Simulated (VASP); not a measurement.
Level of theory: PBEsol GGA, VASP's PBE PAW potentials (set 64) (plane waves; VASP 6.6.1).

VASP input:

### KPOINTS
```
Automatic
0
Gamma
  8 8 8
```

File POSCAR:
```
SnSe
1.0
  0.0000000000   2.7022498926   2.7022498926
  2.7022498926   0.0000000000   2.7022498926
  2.7022498926   2.7022498926   0.0000000000
Sn Se
1 1
direct
  0.0000000000   1.0000000000   0.0000000000
  0.5000000000   0.5000000000   0.5000000000
```

**INCAR**
```
EDIFF = 1E-6   ! SCF stop (eV)
EDIFFG = -0.02   ! ionic stop
ISIF = 3   ! ions, shape and volume
PREC = Accurate
LWAVE = F
ALGO = Normal
ISMEAR = 0
NELM = 100
GGA = PS   ! PBEsol
LMAXMIX = 4   ! l cut-off of mixed one-centre charges
LCHARG = F
NSW = 40   ! most ionic steps
SIGMA = 0.05
LREAL = F
LASPH = T   ! aspherical one-centre terms
SYSTEM = SnSe
ENCUT = 500   ! plane-wave cut-off (eV)
IBRION = 2
PSTRESS = 300   ! kbar
```

POTCAR, in this order: Sn_d Se (PBE.64 set). Program: vasp_std.

**Question.** What does the run give for the energy per atom (σ→0), without the pV term?

**Answer.** 
```
Item                           Result
---------------------  --------------
energy per atom (σ→0)  -4.014 eV/atom
```

OSZICAR:
```
...
DAV:   5    -0.812439914641E+01   -0.60858E-02   -0.60857E-02  1164   0.266E+00    0.627E+00
DAV:   6    -0.804114420341E+01    0.83255E-01   -0.13500E-01  1166   0.384E+00    0.389E+00
DAV:   7    -0.802865082824E+01    0.12493E-01   -0.59637E-02  1036   0.192E+00    0.798E-01
DAV:   8    -0.802722438154E+01    0.14264E-02   -0.87335E-03  1158   0.104E+00    0.119E-01
DAV:   9    -0.802723123572E+01   -0.68542E-05   -0.46525E-04   952   0.269E-01    0.682E-02
DAV:  10    -0.802722991242E+01    0.13233E-05   -0.24934E-05  1018   0.410E-02    0.140E-02
DAV:  11    -0.802722942368E+01    0.48874E-06   -0.84032E-06  1146   0.341E-02
   1 F= -.63769302E+00 E0= -.63768840E+00  d E =-.637693E+00
```

The structure was generated: SnSe was put into the rock salt type (Fm-3m), which need not be its known phase. It was relaxed first under an external pressure of 30 GPa. With PSTRESS set, F and E0 in the last line of OSZICAR include the pV term; the energy per atom above does not.
